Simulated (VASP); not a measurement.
All values below come from PBE GGA, VASP's PBE PAW potentials (set 64) (plane waves; VASP).

The input files of a VASP run:

**POSCAR**
```
Ag2O
1
    4.5310551076     0.0000000000     0.0000000000
    0.0000000000     4.5310551076     0.0000000000
    0.0000000000     0.0000000000     4.5310551076
Ag O
4 2
Direct
  0.7500000000   0.2500000000   0.7500000000
  0.2500000000   0.7500000000   0.7500000000
  0.7500000000   0.7500000000   0.2500000000
  0.2500000000   0.2500000000   0.2500000000
  0.0000000000   0.0000000000   0.0000000000
  0.5000000000   0.5000000000   0.5000000000
```

### INCAR
```
GGA = PE   ! PBE
ALGO = Normal
SYSTEM = Ag2O
EDIFFG = -0.02   ! ionic stop
SIGMA = 0.05   ! width (eV)
LREAL = .FALSE.
NSW = 40
NELM = 100   ! most electronic steps
LCHARG = .FALSE.
LWAVE = .FALSE.
PREC = Accurate
EDIFF = 1E-6
ISMEAR = 0   ! Gaussian
IBRION = 2   ! conjugate gradients
ENCUT = 620
LASPH = .TRUE.   ! aspherical one-centre terms
ISIF = 3
LMAXMIX = 4
PSTRESS = 300   ! kbar
```

KPOINTS:
```
Automatic mesh
0
Gamma
5 5 5
0 0 0
```

POTCAR, in this order: Ag O (PBE.64 set). Program: vasp_std.

What VASP printed:

OSZICAR:
```
       N       E                     dE             d eps       ncg     rms          rms(c)
DAV:   1     0.456042700421E+03    0.45604E+03   -0.32685E+04   660   0.192E+03
DAV:   2     0.341517026845E+01   -0.45263E+03   -0.44038E+03   712   0.411E+02
DAV:   3    -0.243692361707E+02   -0.27784E+02   -0.27555E+02   773   0.996E+01
DAV:   4    -0.247477933767E+02   -0.37856E+00   -0.37768E+00   687   0.124E+01
DAV:   5    -0.247505929967E+02   -0.27996E-02   -0.27991E-02   772   0.108E+00    0.288E+01
DAV:   6    -0.206502617938E+02    0.41003E+01   -0.23486E+01   797   0.382E+01    0.160E+01
DAV:   7    -0.205221013113E+02    0.12816E+00   -0.20320E+00   685   0.121E+01    0.114E+01
DAV:   8    -0.206099922875E+02   -0.87891E-01   -0.12068E+00   718   0.598E+00    0.398E+00
DAV:   9    -0.205003176513E+02    0.10967E+00   -0.30208E-01   824   0.373E+00    0.119E+00
DAV:  10    -0.204969831838E+02    0.33345E-02   -0.60364E-02   694   0.139E+00    0.171E-01
DAV:  11    -0.204970651393E+02   -0.81956E-04   -0.56469E-04   714   0.156E-01    0.894E-02
DAV:  12    -0.204970796431E+02   -0.14504E-04   -0.67041E-05   872   0.616E-02    0.683E-02
DAV:  13    -0.204970845357E+02   -0.48927E-05   -0.12046E-05   706   0.315E-02    0.428E-03
DAV:  14    -0.204970844375E+02    0.98251E-07   -0.77371E-07   399   0.777E-03
   1 F= -.30786666E+01 E0= -.30786663E+01  d E =-.307867E+01
       N       E                     dE             d eps       ncg     rms          rms(c)
DAV:   1    -0.327543527342E+02   -0.12257E+02   -0.25045E+02   716   0.122E+02    0.275E+01
DAV:   2    -0.181490004104E+02    0.14605E+02   -0.59564E+01   728   0.551E+01    0.907E+00
DAV:   3    -0.179506876667E+02    0.19831E+00   -0.11640E+00   713   0.631E+00    0.625E+00
DAV:   4    -0.178567755890E+02    0.93912E-01   -0.11835E-01   726   0.384E+00    0.108E+00
DAV:   5    -0.178531622627E+02    0.36133E-02   -0.39141E-02   701   0.146E+00    0.437E-01
DAV:   6    -0.178522476605E+02    0.91460E-03   -0.87608E-03   682   0.557E-01    0.229E-01
DAV:   7    -0.178522905775E+02   -0.42917E-04   -0.58707E-04   717   0.183E-01    0.123E-01
DAV:   8    -0.178523431182E+02   -0.52541E-04   -0.13747E-04   679   0.710E-02    0.427E-02
DAV:   9    -0.178523411876E+02    0.19306E-05   -0.23539E-05   685   0.295E-02    0.459E-03
DAV:  10    -0.178523414590E+02   -0.27142E-06   -0.10583E-06   366   0.789E-03
   2 F= -.27581903E+01 E0= -.27581903E+01  d E =0.320476E+00
       N       E                     dE             d eps       ncg     rms          rms(c)
DAV:   1    -0.252856493486E+02   -0.74333E+01   -0.97859E+01   677   0.804E+01    0.169E+01
DAV:   2    -0.199762183722E+02    0.53094E+01   -0.18934E+01   716   0.306E+01    0.978E+00
DAV:   3    -0.198136018083E+02    0.16262E+00   -0.47024E-01   694   0.623E+00    0.702E+00
DAV:   4    -0.197667783821E+02    0.46823E-01   -0.67143E-02   673   0.181E+00    0.159E+00
DAV:   5    -0.197620501902E+02    0.47282E-02   -0.11132E-02   699   0.103E+00    0.106E-01
DAV:   6    -0.197621623482E+02   -0.11216E-03   -0.10375E-03   693   0.196E-01    0.903E-02
DAV:   7    -0.197621766137E+02   -0.14265E-04   -0.25198E-04   709   0.886E-02    0.286E-02
DAV:   8    -0.197621688113E+02    0.78024E-05   -0.40304E-05   710   0.392E-02    0.898E-03
DAV:   9    -0.197621680621E+02    0.74910E-06   -0.32865E-06   593   0.125E-02
   3 F= -.32385775E+01 E0= -.32385775E+01  d E =-.159911E+00
       N       E                     dE             d eps       ncg     rms          rms(c)
DAV:   1    -0.197411731389E+02    0.20996E-01   -0.22192E-02   706   0.118E+00    0.245E-01
DAV:   2    -0.197398961739E+02    0.12770E-02   -0.48053E-03   722   0.495E-01    0.117E-01
DAV:   3    -0.197398753693E+02    0.20805E-04   -0.76704E-05   681   0.672E-02    0.807E-02
DAV:   4    -0.197398748622E+02    0.50713E-06   -0.16047E-05   675   0.287E-02    0.656E-03
DAV:   5    -0.197398753159E+02   -0.45369E-06   -0.17633E-06   367   0.104E-02
   4 F= -.32386868E+01 E0= -.32386868E+01  d E =-.160020E+00
```

File OUTCAR:
```
------------------------ aborting loop because EDIFF is reached ----------------------------------------
  FORCE on cell =-STRESS in cart. coord.  units (eV):
  Direction    XX          YY          ZZ          XY          YZ          ZX
  --------------------------------------------------------------------------------------
  Total       16.4999051     16.4999051     16.4999051      0.0000000      0.0000000      0.0000000
  in kB      299.9766684    299.9766684    299.9766684      0.0000000      0.0000000      0.0000000
  external PRESSURE =      -0.0233316 kB  Pullay stress =     300.0000000 kB
  volume of cell :       88.13
      direct lattice vectors                 reciprocal lattice vectors
     4.450083747  0.000000000  0.000000000     0.224714872 -0.000000000  0.000000000
     0.000000000  4.450083747 -0.000000000    -0.000000000  0.224714872 -0.000000000
    -0.000000000  0.000000000  4.450083747    -0.000000000  0.000000000  0.224714872
  FREE ENERGIE OF THE ION-ELECTRON SYSTEM (eV)
  ---------------------------------------------------
  free  energy   TOTEN  =       -19.7398753159 eV

  energy  without entropy=      -19.7398753158  energy(sigma->0) =      -19.73987532
  enthalpy is  TOTEN    =        -3.2386868391 eV   P V=       16.5011884768

 reached required accuracy - stopping structural energy minimisation
```
(Selected blocks of OUTCAR.)

File CONTCAR:
```
Ag2O
   1.00000000000000
     4.4500837474242942    0.0000000000000000    0.0000000000000000
     0.0000000000000000    4.4500837474242942   -0.0000000000000000
    -0.0000000000000000    0.0000000000000000    4.4500837474242942
  Ag              O
     4     2
Direct
     0.7500000000000000    0.2500000000000000    0.7500000000000000
     0.2500000000000000    0.7500000000000000    0.7500000000000000
     0.7500000000000000    0.7500000000000000    0.2500000000000000
     0.2500000000000000    0.2500000000000000    0.2500000000000000
     1.0000000000000000    0.0000000000000000    1.0000000000000000
     0.5000000000000000    0.5000000000000000    0.5000000000000000
```

Energy and stress use the plane-wave basis of the starting cell.

The compound is Ag2O in the cuprite structure. This run relaxes it under an external pressure of 30 GPa. Symmetry was kept, so distortions that lower it aren't found.
